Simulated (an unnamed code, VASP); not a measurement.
This is a calculation of Hf2Pd2Se2Br2O3 for the unnamed code.

The input input.yaml:

```yaml
crystal:
  lattice:
    - [3.72613, 0.0, 0.0]
    - [-1.86306, 3.22692, 0.0]
    - [0.0, 0.0, 17.00867]
  atoms:
    - { symbol: Hf, position: [0.663937, 0.338629, 0.931748] }
    - { symbol: Hf, position: [0.322038, 0.659044, 0.064744] }
    - { symbol: Pd, position: [-0.006805, -0.01402, 0.301854] }
    - { symbol: Pd, position: [-0.001517, -0.004022, 0.697528] }
    - { symbol: Se, position: [0.329439, 0.65171, 0.227412] }
    - { symbol: Se, position: [0.680421, 0.335212, 0.771978] }
    - { symbol: Br, position: [0.661158, 0.330874, 0.399168] }
    - { symbol: Br, position: [0.333856, 0.65259, 0.600895] }
    - { symbol: O, position: [0.331879, 0.675666, 0.929761] }
    - { symbol: O, position: [0.667752, 0.340282, 0.071422] }
    - { symbol: O, position: [0.002041, 0.010024, -0.000481] }
hamiltonian:
  xc: pbe
  pseudopotentials: { kind: paw }
kpoints:
  mp_grid: { grid: [8, 8, 2] }
scf:
  occupations: { method: fermi_dirac, width: 0.05 }
output:
  forces: true
  stress: true
  eigenvalues: true
```

Potentials or basis: unnamed-code PAW.

The run is started by

```bash
$ dft run input.yaml --threads 8 --pin off --max-ram 20480MiB --backend cpu --events-out ev --progress --plain --runs-dir out
```

Task: Set up the same calculation for VASP 6.6.1. Potentials there: VASP PAW PBE potentials, release 64 (Hf_pv, Pd, Se, Br, O).

Result: As run (the cutoff follows the program's own potentials):

INCAR

```
  PREC = Accurate
  ENCUT = 520
  EDIFF = 1E-7
  ISMEAR = -1
  SIGMA = 0.05
  LREAL = False
  LASPH = True
  NELM = 80
  ALGO = Normal
  ISIF = 2
  LWAVE = False
  LCHARG = True
  GGA = PE
  LVHAR = True
  NBANDS = 53
  KPAR = 4
```

KPOINTS

```
regular mesh
0
Gamma
  8 8 2
```

The input POSCAR:

```
Hf2Pd2Se2Br2O3
1.0
    3.7261300000      0.0000000000      0.0000000000
   -1.8630600000      3.2269200000      0.0000000000
    0.0000000000      0.0000000000     17.0086700000
Hf Pd Se Br O
2 2 2 2 3
Direct
    0.6639370000      0.3386290000      0.9317480000
    0.3220380000      0.6590440000      0.0647440000
   -0.0068050000     -0.0140200000      0.3018540000
   -0.0015170000     -0.0040220000      0.6975280000
    0.3294390000      0.6517100000      0.2274120000
    0.6804210000      0.3352120000      0.7719780000
    0.6611580000      0.3308740000      0.3991680000
    0.3338560000      0.6525900000      0.6008950000
    0.3318790000      0.6756660000      0.9297610000
    0.6677520000      0.3402820000      0.0714220000
    0.0020410000      0.0100240000     -0.0004810000
```

Potentials or basis: VASP PAW PBE potentials, release 64 (Hf_pv, Pd, Se, Br, O).

The run is started by

```sh
$ cat potpaw_PBE.64/Hf_pv/POTCAR potpaw_PBE.64/Pd/POTCAR potpaw_PBE.64/Se/POTCAR potpaw_PBE.64/Br/POTCAR potpaw_PBE.64/O/POTCAR > POTCAR
$ mpirun -np 4 vasp_std > vasp.out
```

Both were run:

|  | VASP | unnamed code | unnamed code less VASP |
| --- | --- | --- | --- |
| gap on the k mesh at the Fermi level (eV) | none | none | - |
| pressure (GPa) | -0.3 | 0.5 | +0.80 |
| largest component of the traceless stress (GPa) | 0.49 | 0.60 | +0.108 |
| rms of the force components (eV/Å) | 0.205 | 0.195 | -0.0102 |

Atom by atom the forces differ by 0.043 eV/Å (rms over components). A gap of «none» marks a metal or a gap that the smearing closes. The functional is the same, so the differences come from potentials, cutoffs and numerics. The two sets of potentials don't hold the same shells in valence.

The runs have no spin-orbit coupling, so splittings on Hf are missing.

Run times:

- unnamed code: 16 s of wall time on 8 threads of an Arm Neoverse V2, started by `dft run input.yaml --threads 8 --pin off --max-ram 20480MiB --backend cpu --events-out ev --progress --plain --runs-dir out`.

Each time is that of a single run on a host shared with other jobs, which can slow it. A run may also have computed things that aren't shown. The unnamed code was a development build.
